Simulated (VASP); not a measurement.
# RuF2 (Fm-3m) in VASP: a series of runs

One crystal, RuF2, is run at these levels: PBE+U; tasks: single point.

All numbers are computed with VASP 6.6.1; they aren't measurements. Logs are shortened: lines on timing, memory, paths and dates and some standing lists are left out, and cuts for length are marked.

## (1) Starting point

The structure is cubic, space group Fm-3m (No. 225). Conventional cell: a = 4.817 Å, b = 4.817 Å, c = 4.817 Å, α = 90.00°, β = 90.00°, γ = 90.00°. Ru (site symmetry m-3m) has 8 F at 2.09 Å as nearest neighbours. F (site symmetry -43m) has 4 Ru at 2.09 Å as nearest neighbours.

The cell comes from a database or a generator and needn't be the stable form of this composition.

## (2) Single point, PBE+U

INCAR

```
SYSTEM = RuF2
PREC = Accurate
ENCUT = 520
EDIFF = 1E-6
ISMEAR = 0
SIGMA = 0.05
LREAL = .False.
LASPH = .True.
NELM = 80
ALGO = Normal
ISIF = 2
LWAVE = .False.
LCHARG = .False.
LMAXMIX = 4
LDAU = .True.
LDAUTYPE = 2
LDAUL = 2 -1
LDAUU = 4 0
LDAUJ = 0 0
LDAUPRINT = 1
GGA = PE
```

KPOINTS

```
regular mesh
0
Gamma
  7 7 7
  0 0 0
```

POSCAR

```
RuF2
1.0
    0.0000000000      2.4087449400      2.4087449400
    2.4087449400      0.0000000000      2.4087449400
    2.4087449400      2.4087449400      0.0000000000
Ru F
1 2
Direct
    0.0000000000      0.0000000000      0.0000000000
    0.2500000000      0.2500000000      0.2500000000
    0.7500000000      0.7500000000      0.7500000000
```

Potentials or basis: VASP PAW PBE potentials, release 64 (Ru_pv, F).

Run with:

```
$ cat potpaw_PBE.64/Ru_pv/POTCAR potpaw_PBE.64/F/POTCAR > POTCAR
$ mpirun -np 1 vasp_std > vasp.out
```

OUTCAR:

```text
SYSTEM = RuF2
   PREC = Accurate
   ENCUT = 520
   EDIFF = 1E-6
   ISMEAR = 0
   LREAL = .False.
   LASPH = .True.
   NELM = 80
   ISIF = 2
   GGA = PE

 ion  position               nearest neighbor table
   1  0.000  0.000  0.000-   3 2.09   3 2.09   3 2.09   2 2.09   3 2.09   2 2.09   2 2.09   2 2.09

   2  0.250  0.250  0.250-   1 2.09   1 2.09   1 2.09   1 2.09
   3  0.750  0.750  0.750-   1 2.09   1 2.09   1 2.09   1 2.09

  LATTYP: Found a face centered cubic cell.
 ALAT       =     4.8174898800

  Lattice vectors:

 A1 = (   0.0000000000,   2.4087449400,   2.4087449400)
 A2 = (   2.4087449400,   0.0000000000,   2.4087449400)
 A3 = (   2.4087449400,   2.4087449400,   0.0000000000)

Analysis of symmetry for initial positions (statically):
=====================================================================
 Subroutine PRICEL returns:
 Original cell was already a primitive cell.

 Routine SETGRP: Setting up the symmetry group for a
 face centered cubic supercell.

 Subroutine GETGRP returns: Found 48 space group operations
 (whereof 48 operations were pure point group operations)
 out of a pool of 48 trial point group operations.

The static configuration has the point symmetry O_h .

Analysis of symmetry for dynamics (positions and initial velocities):
=====================================================================
 Subroutine PRICEL returns:
 Original cell was already a primitive cell.

 Routine SETGRP: Setting up the symmetry group for a
 face centered cubic supercell.

 Subroutine GETGRP returns: Found 48 space group operations
 (whereof 48 operations were pure point group operations)
 out of a pool of 48 trial point group operations.

The dynamic configuration has the point symmetry O_h .

 Subroutine INISYM returns: Found 48 space group operations
 (whereof 48 operations are pure point group operations),
 and found     1 'primitive' translations

----------------------------------------------------------------------------------------

                                     Primitive cell

  volume of cell :      27.9513

  direct lattice vectors                    reciprocal lattice vectors
     0.000000000  2.408744940  2.408744940    -0.207576980  0.207576980  0.207576980
     2.408744940  0.000000000  2.408744940     0.207576980 -0.207576980  0.207576980
     2.408744940  2.408744940  0.000000000     0.207576980  0.207576980 -0.207576980

  length of vectors
     3.406479762  3.406479762  3.406479762     0.359533876  0.359533876  0.359533876

  position of ions in fractional coordinates (direct lattice)
     0.000000000  0.000000000  0.000000000
     0.250000000  0.250000000  0.250000000
     0.750000000  0.750000000  0.750000000

  ion indices of the primitive-cell ions
   primitive index   ion index
                 1           1
                 2           2
                 3           3

----------------------------------------------------------------------------------------

 KPOINTS: regular mesh

Automatic generation of k-mesh.
 Grid dimensions read from file:
 generate k-points for:    7    7    7

 Generating k-lattice:

  Cartesian coordinates                     Fractional coordinates (reciprocal lattice)
    -0.029653854  0.029653854  0.029653854     0.142857143  0.000000000  0.000000000
     0.029653854 -0.029653854  0.029653854     0.000000000  0.142857143  0.000000000
     0.029653854  0.029653854 -0.029653854     0.000000000  0.000000000  0.142857143

  Length of vectors
[... 47 lines left out ...]
   LASPH  =      T    aspherical Exc in radial PAW
   ENCUT  =  520.0 eV  38.22 Ry    6.18 a.u.   6.33  6.33  6.33*2*pi/ulx,y,z
   NELM   =     80;   NELMIN=  2; NELMDL= -5     # of ELM steps
   EDIFF  = 0.1E-05   stopping-criterion for ELM
   LREAL  =      F    real-space projection
   EDIFFG = 0.1E-04   stopping-criterion for IOM
   NSW    =      0    number of steps for IOM
   IBRION =     -1    ionic relax: 0-MD 1-quasi-New 2-CG
   NFREE  =      0    steps in history (QN), initial steepest desc. (CG)
   ISIF   =      2    stress and relaxation
   ISYM   =      2    0-nonsym 1-usesym 2-fastsym
   POTIM  = 0.5000    time-step for ionic-motion
   TEBEG  =    0.0;   TEEND  =   0.0 temperature during run
   PSTRESS=    0.0 pullay stress
   NELECT =      28.0000    total number of electrons
   NUPDOWN=      -1.0000    fix difference up-down
   EMIN   =  10.00;   EMAX   =-10.00  energy-range for DOS
   EFERMI =   0.00;   METHOD = LEGACY
   ISMEAR =     0;   SIGMA  =   0.05  broadening in eV -4-tet -1-fermi 0-gaus
   EFERMI_NEDOS =   21; number of points for ismear=-14 and -15
   IALGO  =     38    algorithm
   IMIX   =      4    mixing-type and parameters
     AMIX     =   0.40;   BMIX     =  1.00
     AMIX_MAG =   1.60;   BMIX_MAG =  1.00
  volume/ion in A,a.u.               =       9.32        62.87
  Fermi-wavevector in a.u.,A,eV,Ry     =   1.638048  3.095462 36.507181  2.683202
  Thomas-Fermi vector in A             =   2.729086
   LORBIT       =      0    0 simple, 1 ext, 2 COOP (PROOUT), +10 PAW based schemes
 LDA+U is selected, type is set to LDAUTYPE =  2
   angular momentum for each species LDAUL =     2   -1
   U (eV)           for each species LDAUU =   4.0  0.0
   J (eV)           for each species LDAUJ =   0.0  0.0
   GGA     = PE    functional components
   LHFCALC =     F    Hartree Fock is set to
   AEXX    =    0.0000 exact exchange contribution
   IVDW    =     0    specifies the selected vdW correction
   LEPSILON=     F    determine dielectric tensor
   LRPA    =     F    only Hartree local field effects (RPA)
 non-spin polarized calculation
 Gauss-broadening in eV      SIGMA  =   0.05
  energy-cutoff  :      520.00
  volume of cell :       27.95
 maximum number of plane-waves:       769
 NGX is ok and might be reduce to    28
   NGX = 13   NGY = 13   NGZ = 13

 number of electron      28.0000002 magnetization

 Free energy of the ion-electron system (eV)
  ---------------------------------------------------
  ext. energy  EPLUGINS =         0.00000000
  ---------------------------------------------------
  free energy    TOTEN  =        -9.42087452 eV

  energy without entropy =       -9.41631586  energy(sigma->0) =       -9.41859519

atom =   1  type =  1  l = 2

 onsite density matrix

spin component  1

  0.4432  0.0000  0.0000  0.0000 -0.0000
  0.0000  0.4432 -0.0000 -0.0000  0.0000
  0.0000 -0.0000  0.8957 -0.0000  0.0000
  0.0000 -0.0000 -0.0000  0.4432  0.0000
 -0.0000  0.0000  0.0000  0.0000  0.8957

spin component  2

  0.4432  0.0000  0.0000  0.0000 -0.0000
  0.0000  0.4432 -0.0000 -0.0000  0.0000
  0.0000 -0.0000  0.8957 -0.0000  0.0000
  0.0000 -0.0000 -0.0000  0.4432  0.0000
 -0.0000  0.0000  0.0000  0.0000  0.8957

 occupancies and eigenvectors

  o =  0.4432  v =  0.0000  0.9995  0.0000 -0.0317 -0.0000  0.0000  0.0000  0.0000  0.0000  0.0000      0.0000  0.0000  0.0000  0.0000  0.0000  0.0000  0.0000  0.0000  0.0000  0.0000
  o =  0.4432  v =  0.0000  0.0000  0.0000  0.0000  0.0000  0.0000  0.9995  0.0000 -0.0317 -0.0000      0.0000  0.0000  0.0000  0.0000  0.0000  0.0000  0.0000  0.0000  0.0000  0.0000
  o =  0.4432  v =  0.0000  0.0000  0.0000  0.0000  0.0000  1.0000  0.0000  0.0000  0.0000  0.0000      0.0000  0.0000  0.0000  0.0000  0.0000  0.0000  0.0000  0.0000  0.0000  0.0000
  o =  0.4432  v =  1.0000  0.0000  0.0000  0.0000  0.0000  0.0000  0.0000  0.0000  0.0000  0.0000      0.0000  0.0000  0.0000  0.0000  0.0000  0.0000  0.0000  0.0000  0.0000  0.0000
  o =  0.4432  v =  0.0000  0.0317  0.0000  0.9995 -0.0000  0.0000  0.0000  0.0000  0.0000  0.0000      0.0000  0.0000  0.0000  0.0000  0.0000  0.0000  0.0000  0.0000  0.0000  0.0000
  o =  0.4432  v =  0.0000  0.0000  0.0000  0.0000  0.0000  0.0000  0.0317  0.0000  0.9995 -0.0000      0.0000  0.0000  0.0000  0.0000  0.0000  0.0000  0.0000  0.0000  0.0000  0.0000
  o =  0.8957  v =  0.0000 -0.0000  0.1598 -0.0000 -0.9871  0.0000  0.0000  0.0000  0.0000  0.0000      0.0000  0.0000  0.0000  0.0000  0.0000  0.0000  0.0000  0.0000  0.0000  0.0000
  o =  0.8957  v =  0.0000  0.0000  0.0000  0.0000  0.0000  0.0000 -0.0000  0.1598 -0.0000 -0.9871      0.0000  0.0000  0.0000  0.0000  0.0000  0.0000  0.0000  0.0000  0.0000  0.0000
  o =  0.8957  v =  0.0000  0.0000  0.0000  0.0000  0.0000  0.0000  0.0000 -0.9871  0.0000 -0.1598      0.0000  0.0000  0.0000  0.0000  0.0000  0.0000  0.0000  0.0000  0.0000  0.0000
  o =  0.8957  v =  0.0000  0.0000 -0.9871  0.0000 -0.1598  0.0000  0.0000  0.0000  0.0000  0.0000      0.0000  0.0000  0.0000  0.0000  0.0000  0.0000  0.0000  0.0000  0.0000  0.0000

 number of electron      28.0000002 magnetization

 Free energy of the ion-electron system (eV)
  ---------------------------------------------------
  ext. energy  EPLUGINS =         0.00000000
  ---------------------------------------------------
  free energy    TOTEN  =        -9.60729024 eV

  energy without entropy =       -9.60409210  energy(sigma->0) =       -9.60569117

 E-fermi :  10.4676     XC(G=0): -12.6683

 val. band max:       10.4150146633   @ k =  -0.4286   0.4286   0.1429
 cond. band min:      10.4852956905   @ k =   0.2857   0.0000   0.0000
 fundamental gap:      0.0702810272
 Fermi energy:        10.4675803671

 k-point     1 :       0.0000    0.0000    0.0000
  band No.  band energies     occupation
      1     -32.9657      2.00000
      2     -32.9657      2.00000
      3     -32.9656      2.00000
      4     -18.3037      2.00000
      5     -16.2332      2.00000
      6      -0.9606      2.00000
[... 397 lines left out ...]
      5     -17.0633      2.00000
      6      -1.1126      2.00000
[... 10 lines left out ...]
     17      18.4692      0.00000
     18      20.3353      0.00000

------------------------ aborting loop because EDIFF is reached ----------------------------------------

  FORCE on cell =-STRESS in cart. coord.  units (eV):
  Direction    XX          YY          ZZ          XY          YZ          ZX
  --------------------------------------------------------------------------------------
  -------------------------------------------------------------------------------------
  Total       11.2881244     11.2881244     11.2881244     -0.0000000      0.0000000      0.0000000
  in kB      647.0382072    647.0382072    647.0382072     -0.0000000      0.0000000      0.0000000
  external PRESSURE =     647.0382072 kB  Pullay stress =       0.0000000 kB

 VOLUME and BASIS-vectors are now :
 -----------------------------------------------------------------------------
  energy-cutoff  :      520.00
  volume of cell :       27.95
      direct lattice vectors                 reciprocal lattice vectors
     0.000000000  2.408744940  2.408744940    -0.207576980  0.207576980  0.207576980
     2.408744940  0.000000000  2.408744940     0.207576980 -0.207576980  0.207576980
     2.408744940  2.408744940  0.000000000     0.207576980  0.207576980 -0.207576980

 POSITION                                       TOTAL-FORCE (eV/Angst)
 -----------------------------------------------------------------------------------
      0.00000      0.00000      0.00000         0.000000     -0.000000      0.000000
      1.20437      1.20437      1.20437        -0.000000     -0.000000     -0.000000
      3.61312      3.61312      3.61312         0.000000      0.000000      0.000000
 -----------------------------------------------------------------------------------
    total drift:                                0.000000      0.000000      0.000000

  FREE ENERGIE OF THE ION-ELECTRON SYSTEM (eV)
  ---------------------------------------------------
  free  energy   TOTEN  =        -9.6072902380 eV

  energy  without entropy=       -9.6040921001  energy(sigma->0) =       -9.60569117
```

Wall time 15 s (1 thread of Intel Xeon Platinum 8375C at 2.90GHz (Ice Lake), shared host); peak memory 0.16 GiB.

What came out:

- Free energy: -9.6073 eV
- Pressure: 64.7 GPa
- Band gap on the k mesh: none (metal or under the smearing width)

Levels at points of the mesh, in eV from the Fermi level:
```csv
k point,band 12,band 13,band 14,band 15,band 16,band 17
"(0.00, 0.00, 0.00)",-3.81,-3.81,1.26,1.65,1.65,1.65
```

Eigenvalues of the final occupation matrices:
```csv
site,spin,trace,eigenvalues
site 1 d,1,3.12,0.44 0.44 0.44 0.90 0.90
site 1 d,2,3.12,0.44 0.44 0.44 0.90 0.90
```

Caveat: the pressure on the cell as given is tens of GPa; U without spin polarisation on a metal has little footing.

## (3) Single point, PBE+U

INCAR

```
SYSTEM = RuF2
  PREC = Accurate
  ENCUT = 520
  EDIFF = 1E-6
  ISMEAR = 0
  SIGMA = 0.05
  LREAL = .FALSE.
  LASPH = .TRUE.
  NELM = 60
  ALGO = Normal
  ISIF = 2
  LWAVE = .FALSE.
  LCHARG = .FALSE.
  LMAXMIX = 4
  LDAU = .TRUE.
  LDAUTYPE = 2
  LDAUL = 2 -1
  LDAUU = 3 0
  LDAUJ = 0 0
  LDAUPRINT = 1
  GGA = PE
```

KPOINTS

```
regular mesh
0
G
  7 7 7
  0 0 0
```

POSCAR is that of step 2.

Potentials or basis: VASP PAW PBE potentials, release 64 (Ru_pv, F).

Run with:

```
$ cat potpaw_PBE.64/Ru_pv/POTCAR potpaw_PBE.64/F/POTCAR > POTCAR
$ mpirun -np 1 vasp_std > vasp.out
```

Run time: 5.7 s. Hardware: 1 thread of AMD EPYC 9R45 (Zen 5), shared host; peak memory 0.13 GiB.

It converged, with:

- Free energy: -10.5403 eV
- Pressure: 64.3 GPa
- Band gap on the k mesh: none (metal or under the smearing width)

Levels at points of the mesh, in eV from the Fermi level:
| k point | band 12 | band 13 | band 14 | band 15 | band 16 | band 17 |
| --- | --- | --- | --- | --- | --- | --- |
| (0.00, 0.00, 0.00) | -3.38 | -3.38 | 1.32 | 1.65 | 1.65 | 1.65 |

Eigenvalues of the final occupation matrices:
| site | spin | trace | eigenvalues |
| --- | --- | --- | --- |
| site 1 d | 1 | 3.12 | 0.45 0.45 0.45 0.89 0.89 |
| site 1 d | 2 | 3.12 | 0.45 0.45 0.45 0.89 0.89 |

Caveat: the pressure on the cell as given is tens of GPa; U without spin polarisation on a metal has little footing.
